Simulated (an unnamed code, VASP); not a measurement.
# AlHNF (H-AlN-F chair bilayer, AB): VASP beside the unnamed code, part 2 of 2

Aim: how closely do two programs agree when they are given the same cell, functional and k mesh?

VASP 6.6.1 and the unnamed code.

So far: Starting point; VASP: band structure, PBE.

## Step 3: unnamed code: band structure, PBE

Level of this step: the unnamed code beside VASP: Kohn-Sham DFT, plane waves, PBE (unnamed code).

The unnamed code runs on its default PAW (the set named soft_2) files.

The same cell, functional, mesh and smearing now go to the unnamed code, which takes its cutoff from its data sets.

input.yaml

```yaml
crystal:
  lattice:
    - [3.1934138176, 0.0, 0.0]
    - [-1.5967069088, 2.7655774909, 0.0]
    - [0.0, 0.0, 27.38]
  atoms:
    - { symbol: F, position: [0.6666666667, 0.3333333333, 0.3232560544] }
    - { symbol: F, position: [0.0, 0.0, 0.5403256715] }
    - { symbol: "N", position: [0.6666666667, 0.3333333333, 0.37777332] }
    - { symbol: "N", position: [0.0, 0.0, 0.594860679] }
    - { symbol: Al, position: [0.3333333333, 0.6666666667, 0.3990935573] }
    - { symbol: Al, position: [0.6666666667, 0.3333333333, 0.616184378] }
    - { symbol: H, position: [0.3333333333, 0.6666666667, 0.4569381835] }
    - { symbol: H, position: [0.6666666667, 0.3333333333, 0.6740371118] }
hamiltonian:
  xc: pbe
  pseudopotentials: { kind: paw }
kpoints:
  mp_grid: { grid: [12, 12, 1] }
  band_path:
    path:
      - [0.0, 0.0, 0.0]
      - [0.03846, 0.0, 0.0]
      - [0.07692, 0.0, 0.0]
      - [0.15385, 0.0, 0.0]
      - [0.19231, 0.0, 0.0]
      - [0.26923, 0.0, 0.0]
      - [0.30769, 0.0, 0.0]
      - [0.34615, 0.0, 0.0]
      - [0.42308, 0.0, 0.0]
      - [0.46154, 0.0, 0.0]
      - [0.5, 0.0, 0.0]
      - [0.48718, 0.02564, 0.0]
      - [0.47436, 0.05128, 0.0]
      - [0.44872, 0.10256, 0.0]
      - [0.4359, 0.12821, 0.0]
      - [0.41026, 0.17949, 0.0]
      - [0.39744, 0.20513, 0.0]
      - [0.37179, 0.25641, 0.0]
      - [0.35897, 0.28205, 0.0]
      - [0.34615, 0.30769, 0.0]
      - [0.33333, 0.33333, 0.0]
      - [0.30769, 0.30769, 0.0]
      - [0.25641, 0.25641, 0.0]
      - [0.23077, 0.23077, 0.0]
      - [0.20513, 0.20513, 0.0]
      - [0.15385, 0.15385, 0.0]
      - [0.12821, 0.12821, 0.0]
      - [0.07692, 0.07692, 0.0]
      - [0.05128, 0.05128, 0.0]
      - [0.0, 0.0, 0.0]
    npoints: 1
scf:
  occupations: { method: fermi_dirac, width: 0.05 }
  n_extra_bands: 10
efield:
  axis: 3
  dipole_correction: true
  ramp_width: 0.04
output:
  forces: true
  eigenvalues: true
```

The run is started by

```
$ dft run input.yaml --threads 4 --pin off --max-ram 9216MiB --backend cpu --events-out ev --progress --plain --runs-dir out
```

Numbers of over 12 decimals in the logs are rounded to 6 here.

Output:

```text
scf.n_extra_bands = 10 over 16 filled bands (N_el = 32.0): the run solves 26 bands
Engine: dft, aarch64-unknown-linux-gnu
Pseudopotentials: kind: paw
Pseudopotential: F, paw, valence charge 7, recommended cutoff 420 eV (normal), F.paw
Pseudopotential: N, paw, valence charge 5, recommended cutoff 420 eV (normal), N.paw
Pseudopotential: Al, paw, valence charge 3, recommended cutoff 420 eV (normal), Al.paw
Pseudopotential: H, paw, valence charge 1, recommended cutoff 420 eV (normal), H.paw
Functional definition: PBE
  parameter kappa = 0.804
  parameter beta = 0.066725
  exchange = pbe_x(kappa = kappa, mu = beta*pi^2/3)
  correlation = pbe_c(beta = beta)
Crystal: 8 atoms, lattice volume = 241.810 Å³
Basis set: ecut = 420 eV, 4771 PW (Γ), exchange–correlation on 48×48×384 points (8 copies of the dense FFT grid, shifted against one another)
Bands: 26, of which v1, the nominal top of the filled ones, is band 16 counted from 1 (15 counted from 0)
Symmetry: 6 space group operations
Space group: P3m1 (ITA 156), of the structure as read, at distance tolerance 6.2e-5 Å
k-points: 19 of 144 (time reversal used)
Non-local potential: F, projectors of the file, l = 0: 2, l = 1: 2, l = 2: 1
Non-local potential: N, projectors of the file, l = 0: 2, l = 1: 2, l = 2: 1
Non-local potential: Al, projectors of the file, l = 0: 2, l = 1: 2, l = 2: 1
Non-local potential: H, projectors of the file, l = 0: 2, l = 1: 1
PAW form: soft (Blöchl's): semilocal exchange-correlation on the pseudo side does not see the compensation charge
PAW one-centre angular grid: F, 110 points (default); XC on 64 Gauss nodes
PAW one-centre angular grid: N, 110 points (default); XC on 64 Gauss nodes
PAW one-centre angular grid: Al, 110 points (default); XC on 64 Gauss nodes
PAW one-centre angular grid: H, 110 points (default); XC on 64 Gauss nodes
Initial density: superposition of atomic densities (neutral atoms: chi_scale 0, normalization atom), corrected by the library's trained network
Initial wavefunctions: pseudopotential atomic-orbital guess
Functional: x = pbe(κ = 0.804, μ = 0.219515), c = pbe(β = 0.066725)
SCF iter   1: F=—  HF=-3489.229999 eV  |F-HF|=—  |Δ(HF+E_count)|=         —  Δρ=4.64e-3  dr2=4.58e-2  ethr=1.77e-3  p=-0.017 e·Å  D=-1.31e-2 V/Å  ΔV_dip=0.36 eV  dr2_dipole=4.80e-3  V_vac-E_F(+/−)=6.20/5.84 eV  ⟨swp⟩=7.8  Hψ=2982  notcnv=0  defer=11
efield: sawtooth ramp at fractional position 0.9786 (placed from the atoms, in the widest stretch of the axis that holds none; the zero of the levels goes with the place), width 0.0400; the density the first Hamiltonian is built on has a dipole p = -0.017 e·Å; the dipole correction subtracts the counter field D = -1.31e-2 V/Å, which shifts the + side's vacuum level by +0.36 eV against the − side's; the planar-averaged density in the ramp window peaks in size at 1.3e-5 e/Å³
preconditioner: auto → none  [insulator: Δε(μ)=3.049 eV  Ē_g=12.364 eV  σ=0.050 eV  W_gap=1.00  n_scr=16 (ndim 8)  ℏωp=12.6 eV  f_vac=0.568  D(μ)=0.00/eV (n_scr^D=0)  ε∞_Penn≈2.0]
SCF iter   2: F=—  HF=-3489.235929 eV  |F-HF|=—  |Δ(HF+E_count)|=   5.93e-3  Δρ=5.48e-3  dr2=7.04e-2  ethr=1.43e-4  p=0.039 e·Å  D=2.93e-2 V/Å  ΔV_dip=-0.80 eV  dr2_dipole=1.13e-2  V_vac-E_F(+/−)=5.82/6.63 eV  ⟨swp⟩=3.3  Hψ=1001  notcnv=0  defer=111
SCF iter   3: F=—  HF=-3489.223607 eV  |F-HF|=—  |Δ(HF+E_count)|=   1.23e-2  Δρ=1.69e-3  dr2=7.07e-3  ethr=1.43e-4  p=-0.004 e·Å  D=-3.29e-3 V/Å  ΔV_dip=0.09 eV  dr2_dipole=1.47e-3  V_vac-E_F(+/−)=6.18/6.09 eV  ⟨swp⟩=2.2  Hψ=691  notcnv=0  defer=111
SCF iter   4: F=—  HF=-3489.223305 eV  |F-HF|=—  |Δ(HF+E_count)|=   3.02e-4  Δρ=4.68e-4  dr2=4.33e-4  ethr=2.21e-5  p=0.010 e·Å  D=7.37e-3 V/Å  ΔV_dip=-0.20 eV  dr2_dipole=2.74e-6  V_vac-E_F(+/−)=6.04/6.24 eV  ⟨swp⟩=2.2  Hψ=726  notcnv=0  defer=113
SCF iter   5: F=—  HF=-3489.223490 eV  |F-HF|=—  |Δ(HF+E_count)|=   1.85e-4  Δρ=1.51e-4  dr2=3.59e-5  ethr=1.35e-6  p=0.010 e·Å  D=7.32e-3 V/Å  ΔV_dip=-0.20 eV  dr2_dipole=1.09e-6  V_vac-E_F(+/−)=6.07/6.27 eV  ⟨swp⟩=2.0  Hψ=605  notcnv=0  defer=113
SCF iter   6: F=—  HF=-3489.223615 eV  |F-HF|=—  |Δ(HF+E_count)|=   1.26e-4  Δρ=7.31e-5  dr2=1.01e-5  ethr=1.12e-7  p=0.010 e·Å  D=7.67e-3 V/Å  ΔV_dip=-0.21 eV  dr2_dipole=1.48e-7  V_vac-E_F(+/−)=6.06/6.27 eV  ⟨swp⟩=2.0  Hψ=596  notcnv=0  defer=113
SCF iter   7: F=—  HF=-3489.223627 eV  |F-HF|=—  |Δ(HF+E_count)|=   1.19e-5  Δρ=5.82e-5  dr2=9.47e-6  ethr=3.17e-8  p=0.010 e·Å  D=7.51e-3 V/Å  ΔV_dip=-0.21 eV  dr2_dipole=4.34e-8  V_vac-E_F(+/−)=6.07/6.28 eV  ⟨swp⟩=2.0  Hψ=602  notcnv=0  defer=113
SCF iter   8: F=—  HF=-3489.223627 eV  |F-HF|=—  |Δ(HF+E_count)|=   2.15e-8  Δρ=1.04e-5  dr2=2.77e-7  ethr=2.96e-8  p=0.010 e·Å  D=7.53e-3 V/Å  ΔV_dip=-0.21 eV  dr2_dipole=2.08e-9  V_vac-E_F(+/−)=6.07/6.28 eV  ⟨swp⟩=2.4  Hψ=614  notcnv=0  defer=113
SCF iter   9: F=-3489.223627 eV  HF=-3489.223627 eV  |F-HF|=1.75e-9  |Δ(HF+E_count)|=   9.88e-8  Δρ=2.69e-6  dr2=1.09e-8  ethr=3.13e-10  p=0.010 e·Å  D=7.54e-3 V/Å  ΔV_dip=-0.21 eV  dr2_dipole=4.45e-10  V_vac-E_F(+/−)=6.07/6.28 eV  ⟨swp⟩=15.1  Hψ=3021  notcnv=0
SCF 1 converged in 9 iterations: F = -3489.223627 eV  dr2 = 1.09e-8
  greatest PAW one-centre occupation: 0.935 electrons in one spin orbital (limit 2), on the F atom at site 1 (counted from 0), in its partial waves of l = 0
NSCF: frozen V_eff on 30 k-points
efield: sawtooth ramp at fractional position 0.9786 (kept from the solve that this one continues, or follows in the run), width 0.0400; the density the first Hamiltonian is built on has a dipole p = 0.010 e·Å; the dipole correction subtracts the counter field D = 7.54e-3 V/Å, which shifts the + side's vacuum level by -0.21 eV against the − side's; the planar-averaged density in the ramp window peaks in size at 1.4e-5 e/Å³
SCF converged after 9 iterations
Free energy (F): -3489.223627 eV
Harris-Foulkes:  -3489.223627 eV  (|F-HF|=1.75e-9)
Internal energy: -3489.223627 eV  (E = F + TS)
E sigma→0 (E₀):  -3489.223627 eV
Fermi energy:    -2.439053 eV
Dipole field:    D = 0.007569 V/Å  (p = 0.010115 e·Å, saw-weighted, corrected)
Work function:   Φ+ = 6.0712 eV   Φ− = 6.2784 eV
Levels:          The Fermi level and band energies are counted from a zero that moves with the ramp; work functions are not
--- Per-component energies (eV) ---
  E_band       = -358.420195
  E_kinetic    = 741.992158
  E_local      = -19470.162862  (includes V_loc(G=0)·N_el)
  E_nonlocal   = 261.904549
  E_hartree    = 9359.269758
  E_xc         = -374.260425
  E_vxc        = -434.227857  (∫ρ·V_xc dr)
  E_paw        = -1589.627967  (= ΣΔE_a)
  E_vpaw       = -176.645537  (= ΣTr[D̂ρ^β])
  E_aug_tail   = 0.001858  (compensation charges beyond the density's cutoff)
  E_efield     = 0.000038  (sawtooth field / dipole correction)
  E_vefield    = 0.180716  (∫n·V_field dr)
  E_ewald      = 7581.659265
  E_smearing   = -0.000000  (= −TS)
  E_closure    = 0.000000  (closes the sum)
  Σ components = -3489.223627   (vs F -3489.223627, Δ=0.00e0)
--- Forces (eV/Å), atoms counted from 1 ---
  atom   1  F     -0.00000000     0.00000000     0.18328892
  atom   2  F     -0.00000000    -0.00000000     0.20161024
  atom   3  N     -0.00000000     0.00000000    -0.20962594
  atom   4  N     -0.00000000     0.00000000    -0.19071183
  atom   5  Al    -0.00000000     0.00000000    -0.00359220
  atom   6  Al    -0.00000000     0.00000000     0.01461441
  atom   7  H     -0.00000000     0.00000000    -0.00700763
  atom   8  H     -0.00000000     0.00000000     0.01129281
  max |Σ_I F_I| component: 1.31e-4 eV/Å
--- Band table (eV; the first three rows and the last of 19) ---
  k-point 0: bands = [... 12 lower, -4.6063, -4.6063, -4.4916, -4.4916, -0.9216, -0.6201, 1.0456, 1.3333, ... 6 higher]
  k-point 1: bands = [... 12 lower, -4.7698, -4.6535, -4.6440, -4.5291, -0.7986, -0.4723, 1.2697, 1.5333, ... 6 higher]
  k-point 2: bands = [... 12 lower, -5.0693, -4.9440, -4.7418, -4.6266, -0.5465, -0.2149, 1.8220, 2.0528, ... 6 higher]
  k-point 18: bands = [... 12 lower, -6.1810, -6.0644, -4.1347, -4.0202, -0.2330, -0.0920, 1.9620, 2.0968, ... 6 higher]
```

Wall time 5.9 s (4 threads of Arm Neoverse V1, shared host); peak memory 0.53 GiB; 23 s of CPU time.

## Step 4: Comparison

Known differences besides the PAW data sets themselves: the cutoff is 420 eV in the unnamed code and 520 eV in VASP (PREC = Normal); VASP leaves aspherical gradient terms in its spheres out (LASPH is not set), the unnamed code keeps them. Total energies have different zeros and are not compared.

Both answers:

```csv
quantity,unnamed code,VASP,difference
gap over the path points (eV),3.099,3.019,+0.080
```

Levels at points of the path, from each program's valence-band top (eV; 4 filled, then empty):

```csv
k (reciprocal lattice),unnamed code,VASP
0.000 0.000 0.000,-0.59 -0.59 -0.47 -0.47 3.10 3.40 5.07,-0.63 -0.63 -0.45 -0.45 3.02 3.35 5.00
0.038 0.000 0.000,-0.62 -0.59 -0.51 -0.48 3.13 3.44 5.12,-0.66 -0.64 -0.49 -0.46 3.05 3.38 5.05
0.077 0.000 0.000,-0.73 -0.62 -0.61 -0.50 3.21 3.53 5.26,-0.77 -0.66 -0.59 -0.48 3.12 3.48 5.20
0.154 0.000 0.000,-1.01 -0.89 -0.70 -0.59 3.43 3.77 5.75,-1.05 -0.86 -0.74 -0.57 3.35 3.71 5.69
0.192 0.000 0.000,-1.11 -0.98 -0.76 -0.64 3.55 3.87 6.02,-1.16 -0.96 -0.80 -0.62 3.46 3.80 5.97
0.269 0.000 0.000,-1.10 -0.96 -0.87 -0.76 3.73 3.96 6.24,-1.16 -0.96 -0.91 -0.73 3.63 3.89 6.18
0.308 0.000 0.000,-1.01 -0.93 -0.86 -0.81 3.77 3.94 6.07,-1.06 -0.97 -0.86 -0.79 3.66 3.89 6.01
0.346 0.000 0.000,-0.97 -0.88 -0.86 -0.72 3.75 3.91 5.83,-1.01 -0.94 -0.83 -0.73 3.65 3.85 5.76
0.423 0.000 0.000,-1.04 -0.93 -0.63 -0.45 3.59 3.80 5.43,-1.08 -0.90 -0.69 -0.46 3.49 3.75 5.37
0.462 0.000 0.000,-1.06 -0.94 -0.55 -0.36 3.51 3.75 5.33,-1.10 -0.92 -0.60 -0.37 3.42 3.70 5.27
```

At this near-relaxed geometry the largest component of a force difference is 205 meV/Å. Among the levels compared (up to four filled and three empty ones at each point), filled levels agree within 62 meV and empty ones within 115 meV.

## Step 5: Further runs

The difference is large enough to ask for its cause, so further runs change the set-up of one program at a time, as the table lists.

```csv
run,r.m.s. force difference (meV/Å)
as above,81
The unnamed code's larger PAW set (cutoff 1300 eV),83
norm-conserving potentials (cutoff 1320 eV),43
```

Wall times of the further runs, in the table's order: the unnamed code 50 s and the unnamed code 38 s, on 4 threads of Arm Neoverse V1, shared host.

## Step 6: Outcome

* r.m.s. force difference (band structure, PBE): 81 meV/Å
* difference in gap over the path points (band structure, PBE): 0.080 eV

The r.m.s. force difference is 81 meV/Å (band structure, PBE), beyond the 12 meV/Å picked in this series as the mark of a large difference. For band structure, PBE: norm-conserving potentials (cutoff 1320 eV) cuts the r.m.s. force difference from 81 to 43 meV/Å; whether that points to the cause isn't shown, since only the unnamed code's side was varied. Differences of this kind measure data sets and numerical settings, not the functional's error against experiment.

[Lines on the potential files, build, host, timing and source positions are cut from VASP's logs without a mark.]

[Logs are printed without paths, hosts, clocks, repeated set-up lines and the standing remarks that a program may print on its own settings, such as how far it seeks lower states.]

[Hosts, paths, dates, database ids (printed as entryN), source tags and the programs' standing remarks are cut or masked in the printed files.]
